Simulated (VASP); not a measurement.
A run of VASP 6.6.1 is set up as follows.

Contents of POSCAR:

```
OsO3
1.0
    2.1376889248     -4.0820826666      0.0000003345
    0.0000000000      2.6007692673     -3.8038286048
    2.8841563541      4.1111331864      0.0198622059
Os O
2 6
Direct
    0.0916789792      0.9083210208      0.2750369375
    0.5916789792      0.4083210208      0.7750369375
    0.3344768138     -0.0016475574      0.0133210208
    0.0016475574      0.3228033503      0.0133210208
    0.6771966497      0.6655231862      0.0133210208
    0.1771966497      0.4983524426      0.5133210208
    0.8344768138      0.8228033503      0.5133210208
    0.5016475574      0.1655231862      0.5133210208
```

Contents of INCAR.step1:

```
SYSTEM = OsO3
PREC     = Accurate       ! precision mode
ENCUT    = 520            ! plane-wave cutoff, eV
ISMEAR   = 1              ! smearing method
SIGMA    = 0.0126         ! smearing width, eV
LREAL    = .False.        ! projectors in reciprocal space
LASPH    = .True.         ! aspherical terms in the spheres
NELM     = 100            ! most SCF steps
NBANDS   = 36             ! bands
GGA      = PE             ! functional
ALGO     = Normal         ! electronic algorithm
EDIFF    = 1E-4           ! SCF threshold, eV
LWAVE    = .True.         ! write WAVECAR
LCHARG   = .False.        ! write CHGCAR
```

File INCAR.step2:

```
SYSTEM = OsO3
PREC     = Accurate       ! precision mode
ENCUT    = 520            ! plane-wave cutoff, eV
EDIFF    = 1E-6           ! SCF threshold, eV
ISMEAR   = 1              ! smearing method
SIGMA    = 0.0126         ! smearing width, eV
LREAL    = .False.        ! projectors in reciprocal space
LASPH    = .True.         ! aspherical terms in the spheres
NELM     = 100            ! most SCF steps
ALGO     = Normal         ! electronic algorithm
ISIF     = 2              ! what is computed and relaxed
LWAVE    = .False.        ! write WAVECAR
LCHARG   = .False.        ! write CHGCAR
METAGGA  = R2SCAN         ! meta-GGA
LMIXTAU  = .True.       
NBANDS   = 36             ! bands
ISTART   = 1
```

KPOINTS

```
Automatic mesh
0
Gamma
  5 5 5
  0 0 0
```

Potentials or basis: VASP PAW PBE potentials, release 64 (Os, O).

Command:

```sh
$ cat potpaw_PBE.64/Os/POTCAR potpaw_PBE.64/O/POTCAR > POTCAR
$ cp INCAR.step1 INCAR
$ mpirun -np 1 vasp_std > vasp.out
$ cp INCAR.step2 INCAR
$ mpirun -np 1 vasp_std > vasp.out
```

**Question.** Estimate the largest force.

**Answer.** 0.301 eV/Å.

**Question.** Estimate the band gap on the k mesh.

**Answer.** None (metal or under the smearing width).

**Question.** Predict the pressure.

**Answer.** 25.1 GPa.

Forces in eV/Å, atoms in the order of the input:
```
Os   0.066  0.034  0.023
Os   0.066  0.034  0.023
O   -0.035 -0.163  0.251
O    0.124 -0.128 -0.243
O   -0.154  0.257 -0.031
O   -0.154  0.064  0.251
O   -0.035  0.175 -0.243
O    0.124 -0.273 -0.031
```

Caveat: so large a pressure means that the cell lies far from this level's equilibrium, or that cutoff or potentials fall short; the potentials were made for another functional, which shifts forces and pressure. Spin-orbit coupling is left out, which matters for the levels of Os.

The r2SCAN single point behind this (8 atoms in its input) needed 5.4 min on one MPI rank of AMD EPYC 7R43 (Zen 3). The host was shared, so the time is rough.
